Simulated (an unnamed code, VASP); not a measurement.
# Cross-check of Ge2P4W (WGe2P4, 2 layers, AA') between VASP and the unnamed code, part 2 of 2

Aim: how closely do two programs agree when they are given the same cell, functional and k mesh? Of the first pair: The structure shown is the start of the unnamed-code relaxation below; VASP solves that cell, so the two are compared at the walk's first step.

VASP 6.6.1 and the unnamed code.

So far: The structure; the unnamed code: relaxation, PBE with D3(BJ).

### Step 3. VASP: single point, PBE with D3(BJ), start cell, pair 1

Level of this step: PBE with D3(BJ); plane waves and PAW (P, Ge_d, W) (VASP).

The same cell, functional, mesh and smearing now go to VASP, with its own data sets.

Lines of VASP's logs that name or quote its potential files are left out.

The input, INCAR:

```
SYSTEM = Ge2P4W
PREC = Accurate
ENCUT = 520
EDIFF = 1E-06
NELM = 120
ISMEAR = -1
SIGMA = 0.05
LREAL = .FALSE.
ALGO = Normal
GGA = PE
IVDW = 12
NBANDS = 68
LASPH = .TRUE.
LORBIT = 11
LWAVE = .FALSE.
LCHARG = .FALSE.
ISIF = 2
LDIPOL = .TRUE.
IDIPOL = 3
DIPOL = 0.5 0.5 0.5
LVHAR = .TRUE.
GGA_COMPAT = .FALSE.
EFERMI = MIDGAP
NELMDL = -8
KPAR = 4
```

The input, POSCAR:

```
Ge2P4W
1.0
    3.5800000000      0.0000000000      0.0000000000
   -1.7900000000      3.1003710000      0.0000000000
    0.0000000000      0.0000000000     72.3964330000
P Ge W
8 4 2
Direct
    0.9999999999      1.0000000000      0.3570617837
    0.3333333333      0.6666666666      0.3978589525
    0.3333333333      0.6666666666      0.4371022879
    0.9999999999      1.0000000000      0.4778994567
    0.3333333333      0.6666666666      0.5221005295
    0.9999999999      1.0000000000      0.5628976983
    0.9999999999      1.0000000000      0.6021410337
    0.3333333333      0.6666666666      0.6429382025
    0.3333333333      0.6666666666      0.3674707150
    0.3333333333      0.6666666666      0.4674905254
    0.9999999999      1.0000000000      0.5325094608
    0.9999999999      1.0000000000      0.6325292712
    0.9999999999      1.0000000000      0.4174806237
    0.3333333333      0.6666666666      0.5825193625
```

The input, KPOINTS:

```
Automatic mesh
0
Gamma
9 9 1
0 0 0
```

PAW data sets: P, Ge_d and W (PBE family, release 64).

The run is started by

```bash
$ mpirun -np 4 vasp_std
```

Numbers of over 12 decimals in the logs are rounded to 6 here.

The log of the run:

```text
[banner, memory and clock lines left out]
running    4 mpi-ranks, on    1 nodes
 distrk:  each k-point on    1 cores,    4 groups
 distr:  one band on    1 cores,    1 groups

 POSCAR found type information on POSCAR P GeW
 POSCAR found :  3 types and      14 ions
 LDA part: xc-table for (Slater+PW92), standard interpolation
|                                                                             |
|           W    W    AA    RRRRR   N    N  II  N    N   GGGG   !!!           |
|           W    W   A  A   R    R  NN   N  II  NN   N  G    G  !!!           |
|           W    W  A    A  R    R  N N  N  II  N N  N  G       !!!           |
|           W WW W  AAAAAA  RRRRR   N  N N  II  N  N N  G  GGG   !            |
|           WW  WW  A    A  R   R   N   NN  II  N   NN  G    G                |
|           W    W  A    A  R    R  N    N  II  N    N   GGGG   !!!           |
|                                                                             |
|     One of the lattice vectors is very long (>50 A), but AMIN is rather     |
|     large. This can spoil convergence since charge sloshing might occur     |
|     along the long lattice vector. If problems with convergence are         |
|     observed, try to decrease AMIN to a smaller value (e.g. 0.01).          |
|     Note: This warning only applies if the self-consistency cycle is        |
|     used.                                                                   |
|                                                                             |

 POSCAR, INCAR and KPOINTS ok, starting setup
 FFT: planning ... GRIDC
 FFT: planning ... GRID_SOFT
 FFT: planning ... GRID
 WAVECAR not read
 entering main loop
       N       E                     dE             d eps       ncg     rms          rms(c)
DAV:   1     0.108350227573E+04    0.10835E+04   -0.44911E+04  1916   0.179E+03
DAV:   2     0.888763485750E+02   -0.99463E+03   -0.96113E+03  2040   0.433E+02
DAV:   3    -0.788187488776E+02   -0.16770E+03   -0.16357E+03  2248   0.179E+02
DAV:   4    -0.896768254100E+02   -0.10858E+02   -0.10706E+02  1936   0.537E+01
DAV:   5    -0.902052888372E+02   -0.52846E+00   -0.52646E+00  2544   0.103E+01
DAV:   6    -0.902163434442E+02   -0.11055E-01   -0.11046E-01  2408   0.140E+00
DAV:   7    -0.902167280267E+02   -0.38458E-03   -0.38451E-03  2576   0.249E-01
DAV:   8    -0.902167411001E+02   -0.13073E-04   -0.13073E-04  2416   0.437E-02    0.320E+01
DAV:   9    -0.867447501048E+02    0.34720E+01   -0.13672E+01  2088   0.111E+01    0.125E+01
DAV:  10    -0.862617896000E+02    0.48296E+00   -0.39538E+00  2152   0.827E+00    0.837E+00
DAV:  11    -0.859816675910E+02    0.28012E+00   -0.10156E+00  2128   0.469E+00    0.113E+00
DAV:  12    -0.859820962870E+02   -0.42870E-03   -0.21549E-01  2168   0.254E+00    0.708E-01
DAV:  13    -0.859806739777E+02    0.14223E-02   -0.44112E-02  2288   0.999E-01    0.447E-01
DAV:  14    -0.859826895048E+02   -0.20155E-02   -0.20348E-02  2184   0.505E-01    0.264E-01
[...]
DAV:  22    -0.859822529807E+02   -0.15000E-04   -0.66817E-07  1188   0.328E-03    0.488E-03
DAV:  23    -0.859822814105E+02   -0.28430E-04   -0.21294E-06  1312   0.499E-03    0.254E-03
DAV:  24    -0.859822916628E+02   -0.10252E-04   -0.53361E-07  1216   0.257E-03    0.367E-03
DAV:  25    -0.859823056213E+02   -0.13958E-04   -0.79532E-07  1212   0.201E-03    0.234E-03
DAV:  26    -0.859823104290E+02   -0.48077E-05   -0.17927E-07  1140   0.143E-03    0.773E-04
DAV:  27    -0.859823127426E+02   -0.23137E-05   -0.69128E-08  1032   0.793E-04    0.779E-04
DAV:  28    -0.859823161926E+02   -0.34500E-05   -0.16220E-07  1100   0.923E-04    0.665E-04
DAV:  29    -0.859823168032E+02   -0.61054E-06   -0.21988E-08   984   0.661E-04
   1 F= -.91162178E+02 E0= -.91160103E+02  d E =-.414900E-02
```

From OUTCAR (step 3):

```text
ion  position               nearest neighbor table
   1  1.000  0.000  0.357-   9 2.20   9 2.20   9 2.20
   2  0.333  0.667  0.398-   9 2.20  13 2.51  13 2.51  13 2.51   3 2.84
   3  0.333  0.667  0.437-  10 2.20  13 2.51  13 2.51  13 2.51   2 2.84
   4  1.000  0.000  0.478-  10 2.20  10 2.20  10 2.20
   5  0.333  0.667  0.522-  11 2.20  11 2.20  11 2.20
   6  1.000  0.000  0.563-  11 2.20  14 2.51  14 2.51  14 2.51   7 2.84
   7  1.000  0.000  0.602-  12 2.20  14 2.51  14 2.51  14 2.51   6 2.84
   8  0.333  0.667  0.643-  12 2.20  12 2.20  12 2.20
   9  0.333  0.667  0.367-   2 2.20   1 2.20   1 2.20   1 2.20
  10  0.333  0.667  0.467-   3 2.20   4 2.20   4 2.20   4 2.20
  11  1.000  0.000  0.533-   6 2.20   5 2.20   5 2.20   5 2.20
  12  1.000  0.000  0.633-   7 2.20   8 2.20   8 2.20   8 2.20
  13  1.000  0.000  0.417-   3 2.51   3 2.51   3 2.51   2 2.51   2 2.51   2 2.51
  14  0.333  0.667  0.583-   6 2.51   6 2.51   6 2.51   7 2.51   7 2.51   7 2.51

  LATTYP: Found a hexagonal cell.
 ALAT       =     3.5800000000
 C/A-ratio  =    20.2224673184

 Subroutine GETGRP returns: Found 12 space group operations
 (whereof  6 operations were pure point group operations)

The static configuration has the point symmetry C_3v.
 The point group associated with its full space group is D_3d.

 Found     12 irreducible k-points:

   k-points           NKPTS =     12   k-points in BZ     NKDIM =     12   number of bands    NBANDS=     68

   dimension x,y,z NGX =    28 NGY =   28 NGZ =  540
   dimension x,y,z NGXF=    56 NGYF=   56 NGZF= 1080

   ENCUT  =  520.0 eV  38.22 Ry    6.18 a.u.   6.66  6.66134.61*2*pi/ulx,y,z

   NELECT =     108.0000    total number of electrons

 k-points in reciprocal lattice and weights: Automatic mesh
   0.00000000  0.00000000  0.00000000       0.012
   0.11111111  0.00000000  0.00000000       0.074
   0.22222222  0.00000000  0.00000000       0.074
   0.33333333  0.00000000  0.00000000       0.074
   0.44444444  0.00000000  0.00000000       0.074
   0.11111111  0.11111111  0.00000000       0.074
   0.22222222  0.11111111  0.00000000       0.148
   0.33333333  0.11111111  0.00000000       0.148
   0.44444444  0.11111111  0.00000000       0.074
   0.22222222  0.22222222  0.00000000       0.074
   0.33333333  0.22222222  0.00000000       0.148
   0.33333333  0.33333333  0.00000000       0.025

 dipolmoment           0.000000      0.000000      0.000032 electrons x Angstroem

 average (electrostatic) potential at core
       1 -90.2860       2 -89.7132       3 -89.7169       4 -90.3110       5 -90.3110
       6 -89.7167       7 -89.7129       8 -90.2855       9 -81.4077      10 -81.4079
      11 -81.4079      12 -81.4073      13 -47.0493      14 -47.0490

 E-fermi :  -1.0809

 k-point     1 :       0.0000    0.0000    0.0000
  band No.  band energies     occupation
    ...
     50      -2.6603      2.00000
     51      -2.2781      2.00000
     52      -1.7355      2.00000
     53      -1.5688      1.99988
     54      -1.1229      1.39670
     55      -0.1892      0.00000
     56      -0.0505      0.00000
     57       0.0595      0.00000
     58       0.1808      0.00000
     59       0.6709      0.00000
    ...

 k-point     2 :       0.1111    0.0000    0.0000
  band No.  band energies     occupation
    ...
     50      -2.8601      2.00000
     51      -2.1234      2.00000
     52      -1.7157      1.99999
     53      -1.4965      1.99951
     54      -1.2646      1.95047
     55       0.1547      0.00000
     56       0.2786      0.00000
     57       0.2965      0.00000
     58       0.4200      0.00000
     59       1.0691      0.00000
    ...

 k-point     3 :       0.2222    0.0000    0.0000
  band No.  band energies     occupation
    ...
     50      -3.2262      2.00000
     51      -2.4312      2.00000
     52      -2.1252      2.00000
     53      -1.9483      2.00000
     54      -1.9433      2.00000
     55      -0.2835      0.00000
     56      -0.1515      0.00000
     57      -0.1212      0.00000
     58       0.0390      0.00000
     59       1.0364      0.00000
    ...

 Edisp (eV)   -5.17986

  Total       1.64019     1.64019    20.52570     0.00000     0.00000     0.00000
  in kB       3.27033     3.27033    40.92556     0.00000     0.00000     0.00000
  external pressure =       15.82 kB  Pullay stress =        0.00 kB

  energy-cutoff  :      520.00
  volume of cell :      803.55
      direct lattice vectors                 reciprocal lattice vectors
     3.580000000  0.000000000  0.000000000     0.279329609  0.161271022  0.000000000
    -1.790000000  3.100371000  0.000000000     0.000000000  0.322542044  0.000000000
     0.000000000  0.000000000 72.396433000     0.000000000  0.000000000  0.013812835

 POSITION                                       TOTAL-FORCE (eV/Angst)
 -----------------------------------------------------------------------------------
      3.58000      0.00000     25.85000        -0.000000     -0.000000     -3.091687
     -0.00000      2.06691     28.80357        -0.000000      0.000000      2.639255
     -0.00000      2.06691     31.64465        -0.000000     -0.000000     -2.618773
      3.58000      0.00000     34.59822        -0.000000     -0.000000      3.042021
     -0.00000      2.06691     37.79822         0.000000      0.000000     -3.042021
      3.58000      0.00000     40.75179         0.000000      0.000000      2.618773
      3.58000      0.00000     43.59286         0.000000     -0.000000     -2.639255
     -0.00000      2.06691     46.54643         0.000000      0.000000      3.091687
     -0.00000      2.06691     26.60357        -0.000000      0.000000      1.243650
     -0.00000      2.06691     33.84465        -0.000000      0.000000     -1.186505
      3.58000      0.00000     38.55179         0.000000     -0.000000      1.186505
      3.58000      0.00000     45.79286         0.000000     -0.000000     -1.243650
      3.58000      0.00000     30.22411         0.000000     -0.000000      0.012566
     -0.00000      2.06691     42.17232        -0.000000     -0.000000     -0.012566
 -----------------------------------------------------------------------------------
    total drift:                               -0.000002      0.000001      0.004393

  FREE ENERGIE OF THE ION-ELECTRON SYSTEM (eV)
  ---------------------------------------------------
  free  energy   TOTEN  =       -91.1621775825 eV

  energy  without entropy=      -91.1580285844  energy(sigma->0) =      -91.16010308

 vacuum level on the upper side and lower side of the slab         3.720         3.720

 total charge
# of ion       s       p       d       tot
------------------------------------------
    1        1.042   1.564   0.000   2.606
    2        1.023   1.507   0.000   2.529
    3        1.023   1.506   0.000   2.529
    4        1.044   1.561   0.000   2.605
    5        1.044   1.561   0.000   2.605
    6        1.023   1.506   0.000   2.529
    7        1.023   1.507   0.000   2.529
    8        1.042   1.564   0.000   2.606
    9        1.103   1.442  10.147  12.692
   10        1.103   1.441  10.147  12.692
   11        1.103   1.441  10.147  12.692
   12        1.103   1.442  10.147  12.692
   13        0.538   0.567   4.115   5.220
   14        0.538   0.567   4.115   5.220
--------------------------------------------------
tot         13.752  19.176  48.819  81.746

[... 3 further parts left out ...]
```

### Step 4. Side by side

Known differences besides the potentials themselves: the unnamed code cuts the interaction across the vacuum, VASP repeats the sheet with a dipole correction (LDIPOL); the data sets hold 124 valence electrons in the unnamed code (on its default PAW (the set named soft_2) files) and 108 in VASP; the cutoff is 420 eV in the unnamed code and 520 eV in VASP. Total energies have different zeros and are not compared.

Forces on 10 of the 14 atoms, those with the largest forces and the largest differences (eV/Å; atoms numbered as in POSCAR):

| atom | unnamed code x, y, z | VASP x, y, z |
| --- | --- | --- |
| P1 | 0.000, 0.000, -3.107 | 0.000, 0.000, -3.092 |
| P2 | 0.000, 0.000, 2.619 | 0.000, 0.000, 2.639 |
| P3 | 0.000, 0.000, -2.599 | 0.000, 0.000, -2.619 |
| P4 | 0.000, 0.000, 3.059 | 0.000, 0.000, 3.042 |
| P5 | 0.000, 0.000, -3.059 | 0.000, 0.000, -3.042 |
| P7 | 0.000, 0.000, -2.619 | 0.000, 0.000, -2.639 |
| P8 | 0.000, 0.000, 3.107 | 0.000, 0.000, 3.092 |
| Ge10 | 0.000, 0.000, -1.163 | 0.000, 0.000, -1.187 |
| Ge11 | 0.000, 0.000, 1.163 | 0.000, 0.000, 1.187 |
| Ge12 | 0.000, 0.000, -1.223 | 0.000, 0.000, -1.244 |

The forces differ by 10 meV/Å r.m.s., which is 0.8 % of the r.m.s. force of 1.302 eV/Å (both taken over all components). Where the cell holds vacuum, a pressure given here is an average over it and none of the material.

### Step 5. The unnamed code: relaxation, PBE with D3(BJ)

This run makes the geometry at which the two programs are then compared.

The structure compared here is the end of the unnamed-code relaxation.

This is the run of step 2 again, met here at its other cell.

### Step 6. VASP: single point, PBE with D3(BJ), relaxed cell, pair 2

The same cell, functional, mesh and smearing now go to VASP, with its own data sets.

INCAR is that of step 3.

The input, POSCAR:

```
Ge2P4W
1.0
    3.4947866438      0.0000000000      0.0000000000
   -1.7473933219      3.0265740144      0.0000000000
    0.0000000000      0.0000000000     72.3964326008
P Ge W
8 4 2
Direct
    0.9999999999      1.0000000000      0.3462626676
    0.3333333333      0.6666666666      0.3936551329
    0.3333333333      0.6666666666      0.4322427210
    0.9999999999      1.0000000000      0.4795894584
    0.3333333333      0.6666666666      0.5204105416
    0.9999999999      1.0000000000      0.5677572790
    0.9999999999      1.0000000000      0.6063448671
    0.3333333333      0.6666666666      0.6537373324
    0.3333333333      0.6666666666      0.3616037952
    0.3333333333      0.6666666666      0.4642642156
    0.9999999999      1.0000000000      0.5357357844
    0.9999999999      1.0000000000      0.6383962048
    0.9999999999      1.0000000000      0.4129479248
    0.3333333333      0.6666666666      0.5870520752
```

KPOINTS is that of step 3.

The run is started by

```bash
$ mpirun -np 4 vasp_std
```

The log of the run:

```text
[banner, memory and clock lines left out]
running    4 mpi-ranks, on    1 nodes
[...]
LDA part: xc-table for (Slater+PW92), standard interpolation
 [... a notice as in an earlier step ...]

 POSCAR, INCAR and KPOINTS ok, starting setup
[...]
entering main loop
       N       E                     dE             d eps       ncg     rms          rms(c)
DAV:   1     0.106593129497E+04    0.10659E+04   -0.45184E+04  1952   0.181E+03
DAV:   2     0.824478338255E+02   -0.98348E+03   -0.94907E+03  2012   0.452E+02
DAV:   3    -0.814091335634E+02   -0.16386E+03   -0.15985E+03  2268   0.176E+02
DAV:   4    -0.917437067012E+02   -0.10335E+02   -0.10196E+02  1968   0.523E+01
[...]
DAV:  28    -0.887819470201E+02   -0.12222E-05   -0.14408E-08  1008   0.789E-04    0.974E-04
DAV:  29    -0.887819497013E+02   -0.26812E-05   -0.23073E-08  1060   0.451E-04    0.402E-04
DAV:  30    -0.887819506048E+02   -0.90348E-06   -0.13539E-08  1080   0.314E-04
   1 F= -.93933566E+02 E0= -.93933167E+02  d E =-.799499E-03
```

OUTCAR, selected parts (step 6):

```text
 Edisp (eV)   -5.15162

  Total      -0.51591    -0.51591    -0.71886     0.00000     0.00000     0.00000
  in kB      -1.07943    -1.07943    -1.50407     0.00000     0.00000     0.00000
  external pressure =       -1.22 kB  Pullay stress =        0.00 kB

 POSITION                                       TOTAL-FORCE (eV/Angst)
 -----------------------------------------------------------------------------------
      3.49479      0.00000     25.06818        -0.000000      0.000000      0.041145
     -0.00000      2.01772     28.49923        -0.000000      0.000000      0.024770
     -0.00000      2.01772     31.29283        -0.000000      0.000000     -0.026053
      3.49479      0.00000     34.72057        -0.000000      0.000000     -0.040150
     -0.00000      2.01772     37.67587         0.000000      0.000000      0.040150
      3.49479      0.00000     41.10360         0.000000     -0.000000      0.026053
      3.49479      0.00000     43.89721         0.000000      0.000000     -0.024770
     -0.00000      2.01772     47.32825        -0.000000      0.000000     -0.041145
     -0.00000      2.01772     26.17882         0.000000      0.000000     -0.017257
     -0.00000      2.01772     33.61107        -0.000000      0.000000      0.014867
      3.49479      0.00000     38.78536         0.000000     -0.000000     -0.014867
      3.49479      0.00000     46.21761        -0.000000     -0.000000      0.017257
      3.49479      0.00000     29.89596         0.000000      0.000000     -0.001431
     -0.00000      2.01772     42.50048        -0.000000      0.000000      0.001431
 -----------------------------------------------------------------------------------
    total drift:                               -0.000002      0.000002      0.001410

  FREE ENERGIE OF THE ION-ELECTRON SYSTEM (eV)
  ---------------------------------------------------
  free  energy   TOTEN  =       -93.9335662570 eV

  energy  without entropy=      -93.9327667584  energy(sigma->0) =      -93.93316651

[... 1 part as in an earlier step ...]

[... 2 further parts left out ...]
[key lines of the parts left out:]
E-fermi :  -0.9959
```

### Step 7. Side by side

What differs besides the data sets and the points named for the pairs above, as far as they apply: the data sets hold 124 valence electrons in the unnamed code (on its default PAW (the set named soft_2) files) and 108 in VASP. Total energies have different zeros and are not compared.

Both answers:

| quantity | unnamed code | VASP | difference |
| --- | --- | --- | --- |
| gap on the k mesh (eV) | 0.338 | 0.343 | -0.005 |

The largest component of a force difference here is 36 meV/Å. A gap on the mesh is an upper bound, since the band edges may lie between its points; neither run holds spin-orbit coupling, which can move the band edges of a compound of W. Where the cell holds vacuum, a pressure given here is an average over it and none of the material.

### Step 8. Other set-ups

Further runs change the set-up of one program: the unnamed code's method, potentials or start, or VASP's data sets, cutoff or form of LDA. The table gives the unnamed code less VASP for each quantity, since a change that brings one quantity closer may part another.

| run | r.m.s. force difference (meV/Å) | gap on the k mesh (eV) |
| --- | --- | --- |
| as above | 14 | -0.0052 |
| VASP with the data sets P, Ge_d and W_sv and a cutoff of 410 eV | 14 | -0.0099 |

### Step 9. Summary of results

| Property | Result |
| --- | --- |
| r.m.s. force difference (single point, PBE with D3(BJ), start cell, pair 1) | 0.80 % of the r.m.s. force |
| r.m.s. force difference (single point, PBE with D3(BJ), relaxed cell, pair 2) | 14 meV/Å |

In words: The r.m.s. force difference is 14 meV/Å (single point, PBE with D3(BJ), relaxed cell, pair 2), beyond the 12 meV/Å picked in this series as the mark of a large difference. The data sets hold unlike numbers of valence electrons (124 in the unnamed code and 108 in VASP), so part of the differences may come from the potentials. Single point, PBE with D3(BJ), relaxed cell, pair 2, VASP with the data sets P, Ge_d and W_sv and a cutoff of 410 eV: the difference in gap on the k mesh goes from -0.0052 to -0.0099 eV. How closely two codes agree says nothing of how well the functional describes the real material.

[Lines on the potential files, build, host, timing and source positions are cut from VASP's logs without a mark.]

[Logs are printed without paths, hosts, clocks, repeated set-up lines and the standing remarks that a program may print on its own settings, such as how far it seeks lower states.]

[Hosts, paths, dates, database ids (printed as entryN), source tags and the programs' standing remarks are cut or masked in the printed files.]

[VASP runs that did not converge can be left out without a line of their own.]
